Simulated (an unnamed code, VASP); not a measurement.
# Cross-check of CdCl2 between VASP and the unnamed code

Aim: how closely do two programs agree when they are given the same cell, functional and k mesh? The cell is generated by rule, not measured, and may not be a known phase. Of the first pair: The structure shown is the start of the unnamed-code relaxation below; VASP solves that cell, so the two are compared at the walk's first step.

Calculated with the unnamed code; plane waves, with VASP 6.6.1 beside it; PBE with D3(BJ).

## 1. Set-up

It takes space group P-3m1 (No. 164, trigonal). The conventional cell has a = 3.780 Å, b = 3.780 Å, c = 5.850 Å, α = 90.00°, β = 90.00°, γ = 120.00°. Cl has 3 Cd at 2.60 Å nearest. Nearest to Cd lie 6 Cl at 2.60 Å. Farther neighbours and most contacts between anions are not listed.

## 2. The unnamed code: relaxation, PBE with D3(BJ)

The unnamed code runs on its default PAW (the set named soft_2) files.

The two programs are compared at the cell with which this relaxation starts, whose forces are those of its first step.

File input.yaml:

```yaml
crystal:
  lattice:
    - [3.78, 0.0, 0.0]
    - [-1.89, 3.2735760263, 0.0]
    - [0.0, 0.0, 5.85]
  atoms:
    - { symbol: Cl, position: [0.3333333333, 0.6666666667, 0.0] }
    - { symbol: Cd, position: [0.0, 0.0, 0.2427350427] }
    - { symbol: Cl, position: [0.6666666667, 0.3333333333, 0.4854700855] }
kpoints:
  mp_grid: { grid: [8, 8, 4] }
scf:
  occupations: { method: fixed }
  max_iter: 120
hamiltonian:
  xc: pbe
  dispersion: d3bj
output: {}
relax:
  f_tol: 0.01
  max_steps: 40
  cell: { fix: [a, b, angles] }
```

On the command line:

```console
$ dft run input.yaml --threads 4 --pin off --max-ram 10240MiB --backend cpu --events-out ev --progress --plain --runs-dir out
```

Numbers of over 12 decimals in the logs are rounded to 6 here.

The log of the run:

```text
Engine: dft, x86_64-unknown-linux-gnu
Pseudopotentials: kind: paw
Pseudopotential: Cl, paw, valence charge 7, recommended cutoff 420 eV (normal), Cl.paw
Pseudopotential: Cd, paw, valence charge 20, recommended cutoff 420 eV (normal), Cd.paw
Functional definition: PBE
  parameter kappa = 0.804
  parameter beta = 0.066725
  exchange = pbe_x(kappa = kappa, mu = beta*pi^2/3)
  correlation = pbe_c(beta = beta)
Crystal: 3 atoms, lattice volume = 72.389 Å³
Basis set: ecut = 420 eV, 1423 PW (Γ), exchange–correlation on 54×54×80 points (8 copies of the dense FFT grid, shifted against one another)
Bands: 21, of which v1, the nominal top of the filled ones, is band 17 counted from 1 (16 counted from 0)
Symmetry: 12 space group operations
Space group: P-3m1 (ITA 164), of the structure as read, at distance tolerance 4.2e-5 Å
k-points: 35 of 256
Non-local potential: Cl, projectors of the file, l = 0: 2, l = 1: 2, l = 2: 2
Non-local potential: Cd, projectors of the file, l = 0: 3, l = 1: 2, l = 2: 2, l = 3: 1
PAW form: soft (Blöchl's): semilocal exchange-correlation on the pseudo side does not see the compensation charge
PAW one-centre angular grid: Cl, 110 points (default); XC on 64 Gauss nodes
PAW one-centre angular grid: Cd, 590 points (default); XC on 64 Gauss nodes
Initial density: superposition of atomic densities (neutral atoms: chi_scale 0, normalization atom), corrected by the library's trained network
Initial wavefunctions: pseudopotential atomic-orbital guess
Functional: x = pbe(κ = 0.804, μ = 0.219515), c = pbe(β = 0.066725)
SCF iter   1: F=—  HF=-10417.399939 eV  |F-HF|=—  |Δ(HF+E_count)|=         —  Δρ=4.95e-4  dr2=1.32e-4  ethr=1.77e-3  ⟨swp⟩=5.0  Hψ=2870  notcnv=0  defer=70
preconditioner: auto → Resta (q_TF=auto, 2.405 Å⁻¹)  ε∞=4.0  [insulator: Δε(μ)=3.774 eV  Ē_g=12.930 eV  n_scr=22 (ndim 8)  ℏωp=22.3 eV  f_vac=0.130  ε∞_Penn≈4.0]
SCF iter   2: F=—  HF=-10417.400538 eV  |F-HF|=—  |Δ(HF+E_count)|=   5.99e-4  Δρ=2.91e-4  dr2=2.70e-5  ethr=3.87e-7  ⟨swp⟩=3.0  Hψ=1867  notcnv=0  defer=70
SCF iter   3: F=—  HF=-10417.400574 eV  |F-HF|=—  |Δ(HF+E_count)|=   3.63e-5  Δρ=1.28e-4  dr2=6.13e-6  ethr=7.93e-8  ⟨swp⟩=2.4  Hψ=1116  notcnv=0  defer=69
SCF iter   4: F=—  HF=-10417.400588 eV  |F-HF|=—  |Δ(HF+E_count)|=   1.38e-5  Δρ=1.93e-5  dr2=2.73e-7  ethr=1.80e-8  ⟨swp⟩=2.0  Hψ=1218  notcnv=0  defer=70
iter 5 did not close the SCF: its close was put off for the readings that it lacked (scf_convergence_deferred on its scf_iter line)
SCF iter   5: F=-10417.400588 eV  HF=-10417.400588 eV  |F-HF|=6.15e-8  |Δ(HF+E_count)|=   2.24e-7  Δρ=8.43e-6  dr2=6.41e-8  ethr=8.02e-10  ⟨swp⟩=2.1  Hψ=1292  notcnv=0  defer=70
SCF iter   6: F=-10417.400588 eV  HF=-10417.400588 eV  |F-HF|=9.98e-9  |Δ(HF+E_count)|=   7.16e-8  Δρ=1.88e-6  dr2=4.64e-9  ethr=1.89e-10  ⟨swp⟩=2.2  Hψ=2613  notcnv=0
SCF 1 converged in 6 iterations: F = -10417.400588 eV  dr2 = 4.64e-9
  greatest PAW one-centre occupation: 1.000 electrons in one spin orbital (limit 2), on the Cd atom at site 1 (counted from 0), in its partial waves of l = 0
relax step   1: F+E_penalty+E_count = -10417.40058833 eV  Δ(F+E_penalty+E_count) = +0.000e0 eV  max|allowed force component| = 4.080e-1 eV/Å  Δτ_max = 0.0000 Å  P = +2.959 GPa  Ω = 72.389 Å³  fix = [a, b, alpha, beta, gamma]  reactions: a +3.206, b +3.206 GPa  (6 SCF iters, dr2 threshold 1.00e-7 eV, accepted)
[...]
relax step   3: F+E_penalty+E_count = -10417.42485134 eV  Δ(F+E_penalty+E_count) = -1.462e-2 eV  max|allowed force component| = 7.804e-3 eV/Å  Δτ_max = 0.0542 Å  P = +0.999 GPa  Ω = 73.041 Å³  energy of the carried Pulay correction = -1.152e-4 eV  fix = [a, b, alpha, beta, gamma]  reactions: a +1.418, b +1.418 GPa  (6 SCF iters, dr2 threshold 3.00e-7 eV, accepted)
[...]
relax step   4: F+E_penalty+E_count = -10417.42512611 eV  Δ(F+E_penalty+E_count) = -2.748e-4 eV  max|allowed force component| = 3.457e-3 eV/Å  Δτ_max = 0.0075 Å  P = +0.969 GPa  Ω = 73.406 Å³  energy of the carried Pulay correction = -1.791e-4 eV  fix = [a, b, alpha, beta, gamma]  reactions: a +1.400, b +1.400 GPa  (5 SCF iters, dr2 threshold 6.59e-8 eV, accepted)
[...]
relax step   5: F+E_penalty+E_count = -10417.42516393 eV  Δ(F+E_penalty+E_count) = -3.782e-5 eV  max|allowed force component| = 8.870e-4 eV/Å  Δτ_max = 0.0042 Å  P = +0.901 GPa  Ω = 73.692 Å³  energy of the carried Pulay correction = -2.290e-4 eV  fix = [a, b, alpha, beta, gamma]  reactions: a +1.346, b +1.346 GPa  (5 SCF iters, dr2 threshold 2.91e-8 eV, accepted)
[...]
relax step   6: F+E_penalty+E_count = -10417.42538784 eV  Δ(F+E_penalty+E_count) = -2.239e-4 eV  max|allowed force component| = 8.630e-4 eV/Å  Δτ_max = 0.0000 Å  P = +0.899 GPa  Ω = 73.692 Å³  fix = [a, b, alpha, beta, gamma]  reactions: a +1.344, b +1.344 GPa  stress off target by 9.41e-3 GPa on what of the cell is left free  SCF on the basis re-selected at this cell (its energy is not comparable with the rows above)  (6 SCF iters)
basis re-selected at this cell: Δ(F+E_penalty+E_count) = -2.239e-4 eV, ΔP = -0.002 GPa vs the last step (what re-selecting the basis moved, of the pressure what is left beyond the Pulay correction that the steps carried, after the strain that the cell walked since its last selection, with what the two solves' SCF thresholds leave and, on support functions, any second-order correction that the steps lacked; it is no m [...]
SCF converged after 6 iterations
Free energy (F): -10417.425388 eV
Harris-Foulkes:  -10417.425388 eV  (|F-HF|=0.00e0)
Internal energy: -10417.425388 eV  (E = F + TS)
E sigma→0 (E₀):  -10417.425388 eV
Fermi energy:    4.031966 eV
--- Per-component energies (eV) ---
  E_band       = -562.729628
  E_kinetic    = 827.119896
  E_local      = -5034.998154  (includes V_loc(G=0)·N_el)
  E_nonlocal   = 92.545925
  E_hartree    = 2277.038899
  E_xc         = -390.313305
  E_vxc        = -464.785223  (∫ρ·V_xc dr)
  E_paw        = -5403.630523  (= ΣΔE_a)
  E_vpaw       = -536.689991  (= ΣTr[D̂ρ^β])
  E_aug_tail   = 0.000194  (compensation charges beyond the density's cutoff)
  E_ewald      = -2784.458784
  E_disp       = -0.729536  (pairwise vdW)
  E_smearing   = -0.000000  (= −TS)
  E_closure    = -0.000000  (closes the sum)
  Σ components = -10417.425388   (vs F -10417.425388, Δ=0.00e0)
--- Forces (eV/Å), atoms counted from 1 ---
  atom   1  Cl     0.00000000     0.00000000    -0.00086301
  atom   2  Cd     0.00000000    -0.00000000     0.00000000
  atom   3  Cl     0.00000000    -0.00000000     0.00086301
  max |Σ_I F_I| component: 5.26e-31 eV/Å
--- Stress (GPa, compression-positive) ---
        1.343952      -0.000000       0.000000
        0.000000       1.343952       0.000000
        0.000000       0.000000       0.009407
  P = ⅓ Tr σ = 0.8991 GPa (8.991 kbar)
--- Relaxed structure (5 steps of the walk, 5 accepted, 1 SCFs on fresh bases) ---
  F+E_penalty+E_count = -10417.42538784 eV   max|allowed force component| = 8.630e-4 eV/Å   (the final SCF, on the basis selected at the relaxed cell)
  cell:  # Å, volume = 73.6920 Å³
    - [3.780000, 0, 0]
    - [-1.890000, 3.273576, 0]
    - [0, 0, 5.955333]
  atoms:
    - { symbol: Cl, position: [0.333333, 0.666667, -0.00620504] }
    - { symbol: Cd, position: [0, 0, 0.242735] }
    - { symbol: Cl, position: [0.666667, 0.333333, 0.491675] }
```

Run time: 4.5 s. Hardware: 4 threads of Intel Xeon Platinum 8488C (Sapphire Rapids), shared host; peak memory 0.54 GiB.

The column dr2 measures how far the density is from self-consistency, as an energy; F and HF (Harris–Foulkes) agree once it is small.

## 3. VASP: single point, PBE with D3(BJ), start cell, pair 1

The same cell, functional and mesh now go to VASP, with its own data sets.

Lines of VASP's logs that name or quote its potential files are left out.

File INCAR:

```
SYSTEM = CdCl2
PREC = Accurate
ENCUT = 400
EDIFF = 1E-06
NELM = 120
ISMEAR = 0
SIGMA = 0.01
LREAL = .FALSE.
ALGO = Normal
GGA = PE
IVDW = 12
NBANDS = 19
LORBIT = 11
LWAVE = .FALSE.
LCHARG = .FALSE.
ISIF = 2
LASPH = .TRUE.
GGA_COMPAT = .FALSE.
EFERMI = MIDGAP
```

File POSCAR:

```
CdCl2
1.0
    3.7800000000      0.0000000000      0.0000000000
   -1.8900000000      3.2735760000      0.0000000000
    0.0000000000      0.0000000000      5.8500000000
Cl Cd
2 1
Direct
    0.3333333333      0.6666666667      1.0000000000
    0.6666666667      0.3333333333      0.4854700855
    0.0000000000      0.0000000000      0.2427350427
```

File KPOINTS:

```
Automatic mesh
0
Gamma
8 8 4
0 0 0
```

Potentials, in the order of the species: Cl and Cd (PBE family, release 64).

On the command line:

```console
$ mpirun -np 1 vasp_std
```

The log of the run:

```text
[banner, memory and clock lines left out]
running    1 mpi-ranks, on    1 nodes
 distrk:  each k-point on    1 cores,    1 groups
 distr:  one band on    1 cores,    1 groups

 POSCAR found type information on POSCAR ClCd
 POSCAR found :  2 types and       3 ions
 LDA part: xc-table for (Slater+PW92), standard interpolation
 POSCAR, INCAR and KPOINTS ok, starting setup
 FFT: planning ... GRIDC
 FFT: planning ... GRID_SOFT
 FFT: planning ... GRID
 WAVECAR not read
 entering main loop
       N       E                     dE             d eps       ncg     rms          rms(c)
DAV:   1     0.158052849436E+03    0.15805E+03   -0.11076E+04  1330   0.100E+03
DAV:   2     0.755696071360E+00   -0.15730E+03   -0.15340E+03  1627   0.271E+02
DAV:   3    -0.809674238096E+01   -0.88524E+01   -0.88291E+01  1574   0.661E+01
DAV:   4    -0.818485256357E+01   -0.88110E-01   -0.88081E-01  1732   0.693E+00
DAV:   5    -0.818600050663E+01   -0.11479E-02   -0.11479E-02  1628   0.743E-01    0.911E+00
DAV:   6    -0.761057290136E+01    0.57543E+00   -0.99759E-01  1560   0.138E+01    0.738E+00
DAV:   7    -0.757520014798E+01    0.35373E-01   -0.39770E-01  1503   0.472E+00    0.334E+00
DAV:   8    -0.757411921888E+01    0.10809E-02   -0.77161E-02  1525   0.340E+00    0.629E-01
DAV:   9    -0.757288923215E+01    0.12300E-02   -0.95129E-03  1504   0.142E+00    0.276E-01
DAV:  10    -0.757303790769E+01   -0.14868E-03   -0.88508E-04  1522   0.225E-01    0.458E-02
DAV:  11    -0.757304025231E+01   -0.23446E-05   -0.17963E-04  1516   0.169E-01    0.313E-02
DAV:  12    -0.757305636810E+01   -0.16116E-04   -0.29886E-05  1428   0.436E-02    0.905E-03
DAV:  13    -0.757305646625E+01   -0.98154E-07   -0.41054E-06  1635   0.256E-02
   1 F= -.83155580E+01 E0= -.83155580E+01  d E =0.000000E+00
```

Hardware: 1 MPI rank of Intel Xeon Platinum 8375C at 2.90GHz (Ice Lake), shared host.

[end of part 1 of 2]

[Lines on the potential files, build, host, timing and source positions are cut from VASP's logs without a mark.]

[Logs are printed without paths, hosts, clocks, repeated set-up lines and the standing remarks that a program may print on its own settings, such as how far it seeks lower states.]

[Hosts, paths, dates, database ids (printed as entryN), source tags and the programs' standing remarks are cut or masked in the printed files.]

[VASP runs that did not converge can be left out without a line of their own.]
